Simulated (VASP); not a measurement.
Calculation: PBE GGA, VASP's PBE PAW potentials (set 64) (plane waves; VASP).

VASP input:

### POSCAR
```
InP, (111) planes slid
1
    4.1507170000     0.0000000000     0.0000000000
   -2.0753580000     3.5946260000     0.0000000000
    1.0376790000     0.5991040000    20.3342760000
In P
6 6
Direct
  0.9999670000   0.9999830000   0.0001000000
  0.6110780000   0.3055390000   0.1667670000
  0.2221890000   0.6110940000   0.3334330000
  0.8333000000   0.9166500000   0.5001000000
  0.4444110000   0.2222060000   0.6667670000
  0.0555220000   0.5277610000   0.8334330000
  0.9583000000   0.9791500000   0.1251000000
  0.5694110000   0.2847060000   0.2917670000
  0.1805220000   0.5902610000   0.4584330000
  0.7916330000   0.8958170000   0.6251000000
  0.4027440000   0.2013720000   0.7917670000
  0.0138560000   0.5069280000   0.9584330000
```

**INCAR**
```
# general
SYSTEM =InP, (111) planes slid
PREC   =Normal
ENCUT  =400   # plane-wave cut-off (eV)
LREAL  =Auto   # projection in real space or not
LASPH  =.TRUE.   # aspherical one-centre terms
SYMPREC=1E-4

# electronic loop
EDIFF  =1E-6   # SCF stop (eV)
NELM   =100
NELMIN =4
ALGO   =Normal   # blocked Davidson
LMAXMIX=4

# smearing
ISMEAR =0   # Gaussian
SIGMA  =0.05   # width (eV)

# functional
GGA    =PE   # PBE

# output
LWAVE  =.FALSE.
LCHARG =.FALSE.
LORBIT =11   # lm-projected
LVHAR  =.TRUE.
```

### KPOINTS
```
kpoints
0
G
6 6 1
```

POTCAR, in this order: In P (PBE.64 set). Program: vasp_std. Read from the step before: WAVECAR.

Question: What will the output report for the number of irreducible k-points (NKPTS), largest plane-wave count, number of space-group operations, FFT grid (NGX, NGY, NGZ)?

Answer: 
| Item | Value |
|---|---|
| number of irreducible k-points (NKPTS) | 13 |
| largest plane-wave count | 5534 |
| number of space-group operations | 2 |
| FFT grid (NGX, NGY, NGZ) | 20 × 20 × 100 |

The cell is a supercell, built from InP (zinc blende).
